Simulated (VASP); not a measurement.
An input for VASP 6.6.1 (B):

INCAR

```
PREC     = Accurate       # precision mode
ENCUT    = 520            # plane-wave cutoff, eV
EDIFF    = 1E-7           # SCF threshold, eV
ISMEAR   = 0              # smearing method
SIGMA    = 0.1            # smearing width, eV
LREAL    = False          # projectors in reciprocal space
LASPH    = True           # aspherical terms in the spheres
NELM     = 100            # most SCF steps
ALGO     = Normal         # electronic algorithm
ISIF     = 2              # what is computed and relaxed
LWAVE    = False          # write WAVECAR
LCHARG   = False          # write CHGCAR
LDIPOL   = True         
IDIPOL   = 3            
DIPOL    = 0.5 0.5 0.294
GGA      = PE             # functional
NBANDS   = 12             # bands
```

Contents of KPOINTS:

```
Automatic mesh
0
Gamma
  6 6 1
```

The input POSCAR:

```
B
1.0
    2.9893216254     -0.1187304287      0.0000000000
   -0.8237624060      2.8760313269      0.0000000000
    0.0000000000      0.0000000000     23.8000000000
B
3
Direct
    0.7822603102      0.2177396898      0.2941176471
    0.4489301161      0.5510698839      0.2941176471
    0.1155940137      0.8844059863      0.2941176471
```

Potentials or basis: VASP PAW PBE potentials, release 64 (B).

Command:

```bash
$ cat potpaw_PBE.64/B/POTCAR > POTCAR
$ mpirun -np 1 vasp_std > vasp.out
```

Task: How does this run end?

Result: The run stopped without a result. It printed:

OUTCAR:

```text
PREC = Accurate
   ENCUT = 520
   EDIFF = 1E-7
   ISMEAR = 0
   LREAL = False
   LASPH = True
   NELM = 100
   ISIF = 2
   GGA = PE

[... 36 lines left out ...]
|     E        R     R  R     R  O     O  R     R     ###     ###     ###     |
|     E        R     R  R     R  O     O  R     R     ###     ###     ###     |
|     EEEEE    RRRRRR   RRRRRR   O     O  RRRRRR       #       #       #      |
|     E        R   R    R   R    O     O  R   R                               |
|     E        R    R   R    R   O     O  R    R      ###     ###     ###     |
|     EEEEEEE  R     R  R     R  OOOOOOO  R     R     ###     ###     ###     |
|                                                                             |
|     PRICELV: current lattice and primitive lattice are incommensurate       |
|     within SYMPREC.                                                         |
|                                                                             |
|       ---->  I REFUSE TO CONTINUE WITH THIS SICK JOB ... BYE!!! <----       |
|                                                                             |
 -----------------------------------------------------------------------------
```

On the terminal:

```text
POSCAR found type information on POSCAR B
 POSCAR found :  1 types and       3 ions
[... 18 lines left out ...]

1
```

The PBE single point behind this (3 atoms in its input) lasted 0.6 s of wall time on one MPI rank of AMD EPYC 9R14 (Zen 4). The host was shared with other jobs, which can slow a run.
